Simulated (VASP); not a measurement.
Here is the system:

```
NbN
1.0
    0.00000     2.19830     2.19830
    2.19830     0.00000     2.19830
    2.19830     2.19830     0.00000
Nb N
1 1
Cartesian
  0.00000   0.00000   0.00000
  2.19830   2.19830   2.19830
```

These are MS2 meta-GGA, VASP's PBE PAW potentials (set 64) (plane waves; VASP 6.6.1) values and carry that method's errors. Numerical set-up: 520 eV cut-off, 16×16×16 Γ-centred mesh, tetrahedra with Blöchl corrections, potentials Nb_sv N.

Question: Give the energies of bands 6 to 12 at the high-symmetry points, in eV from the Fermi level.

Answer: 
```csv
band,Γ,X,U,L,W
6,-3.45,-5.96,-7.00,-9.38,-6.82
7,-3.45,-5.12,-6.19,-7.18,-6.21
8,-3.45,-4.15,-5.75,-7.18,-6.21
9,-2.03,-4.15,-1.94,1.49,-0.10
10,-2.03,1.95,1.99,1.49,-0.10
11,-2.03,2.79,2.19,2.02,2.80
12,0.15,2.79,4.38,4.58,3.74
```

It has no gap at this level: it comes out as a metal or semimetal.

The compound is NbN in the rock salt structure, the cubic δ form, which competes with hexagonal ones. It was relaxed first.
